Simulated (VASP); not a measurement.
# ZrPbO3 (I4/mcm) in VASP: single point with PBEsol

Aim: the single point of ZrPbO3 with PBEsol.

All numbers are computed with VASP 6.6.1; they aren't measurements. Logs are shortened: lines on timing, memory, paths and dates and some standing lists are left out, and cuts for length are marked.

## Step 1: The cell of the first run

The structure is tetragonal, space group I4/mcm (No. 140). The conventional cell has a = 5.856 Å, b = 5.856 Å, c = 8.282 Å, α = 90.00°, β = 90.00°, γ = 90.00°. Pb (site symmetry -42m) has 12 O at 2.83 to 3.03 Å and 8 Zr at 3.59 Å within 3.7 Å. Zr (site symmetry 4/m) has 6 O at 2.07 to 2.08 Å within 2.7 Å. O (site symmetry m2m) has 2 Zr at 2.08 Å within 2.7 Å. Within 2.7 Å of O (site symmetry 422) lie 2 Zr at 2.07 Å.

## Step 2: Single point, PBEsol (atoms displaced along a vibrational mode)

INCAR reads:

```
PREC = Accurate
ENCUT = 520
EDIFF = 1E-6
ISMEAR = 0
SIGMA = 0.02
LREAL = F
LASPH = T
NELM = 60
ALGO = Normal
ISIF = 2
LWAVE = F
LCHARG = F
GGA = PS
NBANDS = 55
```

KPOINTS reads:

```
regular mesh
0
Gamma
  8 8 8
```

POSCAR reads:

```
ZrPbO3
1.0
    4.1411122054      4.1411122054      0.0000000000
    4.1411122054      0.0000000000      4.1411122054
    4.1411122054      0.0000000000     -4.1411122054
Pb Zr O
2 2 6
Direct
    0.0000000000      0.0000000000      0.0000000000
    0.0000000000      0.5000000000      0.5000000000
    0.5000000000      0.2500000000      0.7500000000
    0.5000000000      0.7500000000      0.2500000000
    0.5000000000      0.0169036714      0.0169036714
    0.5000000000      0.4830963286      0.4830963286
    0.0000000000      0.5000000000      0.0000000000
    0.0000000000      0.0000000000      0.5000000000
    0.5000000000     -0.0169036714      0.5169036714
    0.5000000000      0.5169036714     -0.0169036714
```

Potentials or basis: VASP PAW PBE potentials, release 64 (Pb_d, Zr_sv, O).

Launch:

```sh
cat potpaw_PBE.64/Pb_d/POTCAR potpaw_PBE.64/Zr_sv/POTCAR potpaw_PBE.64/O/POTCAR > POTCAR
mpirun -np 1 vasp_std > vasp.out
```

OUTCAR:

```text
PREC = Accurate
   ENCUT = 520
   EDIFF = 1E-6
   ISMEAR = 0
   LREAL = F
   LASPH = T
   NELM = 60
   ISIF = 2
   GGA = PS

 ion  position               nearest neighbor table
   1  0.000  0.000  0.000-   9 2.83  10 2.83   5 2.83   6 2.83   8 2.93   7 2.93   7 2.93   8 2.93
                            10 3.03   9 3.03   5 3.03   6 3.03   3 3.59   4 3.59   3 3.59   4 3.59
   2  0.000  0.500  0.500-   5 2.83   6 2.83   9 2.83  10 2.83   7 2.93   8 2.93   7 2.93   8 2.93
                             5 3.03   6 3.03  10 3.03   9 3.03   4 3.59   4 3.59   3 3.59   3 3.59
   3  0.500  0.250  0.750-   8 2.07   7 2.07   5 2.08   9 2.08  10 2.08   6 2.08   1 3.59   1 3.59
                             2 3.59   2 3.59   2 3.59   1 3.59   2 3.59   1 3.59
   4  0.500  0.750  0.250-   7 2.07   8 2.07   5 2.08   9 2.08  10 2.08   6 2.08   1 3.59   1 3.59
                             2 3.59   2 3.59   1 3.59   2 3.59   1 3.59   2 3.59
   5  0.500  0.017  0.017-   3 2.08   4 2.08   1 2.83   2 2.83   1 3.03   2 3.03
   6  0.500  0.483  0.483-   3 2.08   4 2.08   1 2.83   2 2.83   1 3.03   2 3.03
   7  0.000  0.500  0.000-   3 2.07   4 2.07   1 2.93   2 2.93   1 2.93   2 2.93
   8  0.000  0.000  0.500-   4 2.07   3 2.07   1 2.93   1 2.93   2 2.93   2 2.93
   9  0.500  0.983  0.517-   3 2.08   4 2.08   2 2.83   1 2.83   2 3.03   1 3.03
  10  0.500  0.517  0.983-   3 2.08   4 2.08   2 2.83   1 2.83   2 3.03   1 3.03

  LATTYP: Found a face centered cubic cell.
 ALAT       =     8.2822244108

  Lattice vectors:

 A1 = (   4.1411122054,   4.1411122054,   0.0000000000)
 A2 = (   4.1411122054,   0.0000000000,  -4.1411122054)
 A3 = (   0.0000000000,   4.1411122054,  -4.1411122054)

Analysis of symmetry for initial positions (statically):
=====================================================================
 Subroutine PRICEL returns:
 Original cell was already a primitive cell.

 Routine SETGRP: Setting up the symmetry group for a
 face centered cubic supercell.

 Subroutine GETGRP returns: Found 16 space group operations
 (whereof  8 operations were pure point group operations)
 out of a pool of 48 trial point group operations.

The static configuration has the point symmetry D_2d.
 The point group associated with its full space group is D_4h.

Analysis of symmetry for dynamics (positions and initial velocities):
=====================================================================
 Subroutine PRICEL returns:
 Original cell was already a primitive cell.

 Routine SETGRP: Setting up the symmetry group for a
 face centered cubic supercell.

 Subroutine GETGRP returns: Found 16 space group operations
 (whereof  8 operations were pure point group operations)
 out of a pool of 48 trial point group operations.

[... 126 lines left out ...]
   TEBEG  =    0.0;   TEEND  =   0.0 temperature during run
   PSTRESS=    0.0 pullay stress
   NELECT =      88.0000    total number of electrons
   NUPDOWN=      -1.0000    fix difference up-down
   EMIN   =  10.00;   EMAX   =-10.00  energy-range for DOS
   EFERMI =   0.00;   METHOD = LEGACY
   ISMEAR =     0;   SIGMA  =   0.02  broadening in eV -4-tet -1-fermi 0-gaus
   EFERMI_NEDOS =   21; number of points for ismear=-14 and -15
   IALGO  =     38    algorithm
   IMIX   =      4    mixing-type and parameters
     AMIX     =   0.40;   BMIX     =  1.00
     AMIX_MAG =   1.60;   BMIX_MAG =  1.00
  volume/ion in A,a.u.               =      14.20        95.85
  Fermi-wavevector in a.u.,A,eV,Ry     =   1.395646  2.637389 26.501820  1.947829
  Thomas-Fermi vector in A             =   2.519078
   LORBIT       =      0    0 simple, 1 ext, 2 COOP (PROOUT), +10 PAW based schemes
   GGA     = PS    functional components
   LHFCALC =     F    Hartree Fock is set to
   AEXX    =    0.0000 exact exchange contribution
   IVDW    =     0    specifies the selected vdW correction
   LEPSILON=     F    determine dielectric tensor
   LRPA    =     F    only Hartree local field effects (RPA)
 non-spin polarized calculation
 Gauss-broadening in eV      SIGMA  =   0.02
  energy-cutoff  :      520.00
  volume of cell :      142.03
 maximum number of plane-waves:      3860
 NGX is ok and might be reduce to    48
   NGX = 21   NGY = 21   NGZ = 21

 number of electron      87.9999996 magnetization

 Free energy of the ion-electron system (eV)
  ---------------------------------------------------
  ext. energy  EPLUGINS =         0.00000000
  ---------------------------------------------------
  free energy    TOTEN  =       -82.26377616 eV

  energy without entropy =      -82.26377616  energy(sigma->0) =      -82.26377616

 E-fermi :   5.6579     XC(G=0): -11.2808

 val. band max:        5.4181723401   @ k =   0.5000   0.0000   0.0000
 cond. band min:       7.7451172567   @ k =   0.5000   0.5000   0.5000
 fundamental gap:      2.3269449166
 Fermi energy:         5.6579348648

 k-point     1 :       0.0000    0.0000    0.0000
  band No.  band energies     occupation
      1     -41.3796      2.00000
      2     -41.3673      2.00000
      3     -19.8996      2.00000
      4     -19.8874      2.00000
      5     -19.8874      2.00000
      6     -19.6201      2.00000
[... 1381 lines left out ...]
     54      11.8907      0.00000
     55      11.9390      0.00000

 [... further k-points ...]
[... 5 lines left out ...]
  --------------------------------------------------------------------------------------
  -------------------------------------------------------------------------------------
  Total       -0.2028972      0.1402224     -0.2028972      0.0000000     -0.0000000      0.0000000
  in kB       -2.2887889      1.5817834     -2.2887889      0.0000000     -0.0000000      0.0000000
  external PRESSURE =      -0.9985982 kB  Pullay stress =       0.0000000 kB

 VOLUME and BASIS-vectors are now :
 -----------------------------------------------------------------------------
  energy-cutoff  :      520.00
  volume of cell :      142.03
      direct lattice vectors                 reciprocal lattice vectors
     4.141112205  4.141112205  0.000000000     0.000000000  0.241481020  0.000000000
     4.141112205  0.000000000  4.141112205     0.120740510 -0.120740510  0.120740510
     4.141112205  0.000000000 -4.141112205     0.120740510 -0.120740510 -0.120740510

 POSITION                                       TOTAL-FORCE (eV/Angst)
 -----------------------------------------------------------------------------------
      0.00000      0.00000      0.00000         0.000000      0.000000      0.000000
      4.14111      0.00000      0.00000         0.000000      0.000000      0.000000
      6.21167      2.07056     -2.07056         0.000000      0.000000      0.000000
      6.21167      2.07056      2.07056         0.000000      0.000000      0.000000
      2.21056      2.07056      0.00000         0.240122      0.000000      0.000000
      6.07167      2.07056      0.00000        -0.240122      0.000000      0.000000
      2.07056      0.00000      2.07056         0.000000      0.000000      0.000000
      2.07056      0.00000     -2.07056         0.000000      0.000000      0.000000
      8.28222      2.07056      1.93056         0.000000     -0.000000     -0.240122
      8.28222      2.07056     -1.93056         0.000000     -0.000000      0.240122
 -----------------------------------------------------------------------------------
    total drift:                                0.000000      0.000000      0.000000

  FREE ENERGIE OF THE ION-ELECTRON SYSTEM (eV)
  ---------------------------------------------------
  free  energy   TOTEN  =       -82.2637761605 eV

  energy  without entropy=      -82.2637761605  energy(sigma->0) =      -82.26377616
```

OSZICAR:

```text
N       E                     dE             d eps       ncg     rms          rms(c)
DAV:   1     0.123876419271E+04    0.12388E+04   -0.43308E+04  6490   0.183E+03
DAV:   2     0.102773666211E+03   -0.11360E+04   -0.10796E+04  7203   0.539E+02
DAV:   3    -0.830758625098E+02   -0.18585E+03   -0.17925E+03  8924   0.224E+02
DAV:   4    -0.968664859691E+02   -0.13791E+02   -0.13740E+02 10247   0.582E+01
DAV:   5    -0.975874859593E+02   -0.72100E+00   -0.72068E+00 10136   0.100E+01    0.430E+01
DAV:   6    -0.825734607847E+02    0.15014E+02   -0.74509E+01  8515   0.428E+01    0.187E+01
DAV:   7    -0.823924619933E+02    0.18100E+00   -0.74800E+00  9327   0.122E+01    0.122E+01
DAV:   8    -0.822841862178E+02    0.10828E+00   -0.11227E+00  9297   0.629E+00    0.192E+00
DAV:   9    -0.822653244183E+02    0.18862E-01   -0.25198E-01 10037   0.243E+00    0.888E-01
DAV:  10    -0.822637135234E+02    0.16109E-02   -0.31328E-02  8894   0.145E+00    0.409E-01
DAV:  11    -0.822637785280E+02   -0.65005E-04   -0.23521E-03  9717   0.380E-01    0.609E-02
DAV:  12    -0.822637707269E+02    0.78011E-05   -0.14526E-04  8959   0.732E-02    0.190E-02
DAV:  13    -0.822637770155E+02   -0.62886E-05   -0.21495E-05 10584   0.368E-02    0.101E-02
DAV:  14    -0.822637761605E+02    0.85496E-06   -0.21886E-06  5576   0.104E-02
   1 F= -.82263776E+02 E0= -.82263776E+02  d E =-.848163E-67
```

stdout:

```text
POSCAR found type information on POSCAR PbZrO
 POSCAR found :  3 types and      10 ions
 scaLAPACK will be used
 -----------------------------------------------------------------------------
|                                                                             |
|                                                                             |
|     You enforced a specific xc type in the INCAR file but a different       |
|     I HOPE YOU KNOW WHAT YOU ARE DOING!                                     |
|                                                                             |
 -----------------------------------------------------------------------------

 LDA part: xc-table for (Slater+PW92), standard interpolation
 POSCAR, INCAR and KPOINTS ok, starting setup
 FFT: planning ... GRIDC
 FFT: planning ... GRID_SOFT
 FFT: planning ... GRID
 WAVECAR not read
 entering main loop
```

Run time: 12 min. Hardware: 1 thread of AMD EPYC 7R13 (Zen 3), shared host; peak memory 0.54 GiB.

Results:

- Free energy: -82.2638 eV
- Pressure: -0.1 GPa
- Largest force: 0.240 eV/Å
- Band gap on the k mesh: 2.33 eV

Forces on the atoms (eV/Å):
```
Pb   0.000  0.000  0.000
Pb   0.000  0.000  0.000
Zr   0.000  0.000  0.000
Zr   0.000  0.000  0.000
O    0.240  0.000  0.000
O   -0.240  0.000  0.000
O    0.000  0.000  0.000
O    0.000  0.000  0.000
O    0.000  0.000 -0.240
O    0.000  0.000  0.240
```

Stress tensor (GPa, compression positive):
```
-0.23  0.00  0.00
 0.00  0.16  0.00
 0.00  0.00 -0.23
```

Levels at points of the mesh, in eV from the valence-band top:
| k point | band 41 | band 42 | band 43 | band 44 | band 45 | band 46 | band 47 | band 48 |
| --- | --- | --- | --- | --- | --- | --- | --- | --- |
| (0.00, 0.00, 0.00) | -0.43 | -0.08 | -0.07 | -0.07 | 3.65 | 3.65 | 3.68 | 5.69 |
| (0.50, 0.00, 0.00) | -0.47 | -0.47 | -0.17 | 0.00 | 2.53 | 3.72 | 4.38 | 4.44 |
| (0.50, 0.50, 0.50) | -0.48 | -0.47 | -0.04 | -0.02 | 2.33 | 3.69 | 4.34 | 4.42 |
| (0.00, 0.50, 0.00) | -0.82 | -0.82 | -0.56 | -0.56 | 3.12 | 3.12 | 5.18 | 5.18 |

Caveat: the cell differs from its parent crystal (atoms displaced along a vibrational mode); the PAW data sets were made with another functional, which shifts forces and pressure a little; spin-orbit coupling is left out, which moves the levels of the heavy elements.
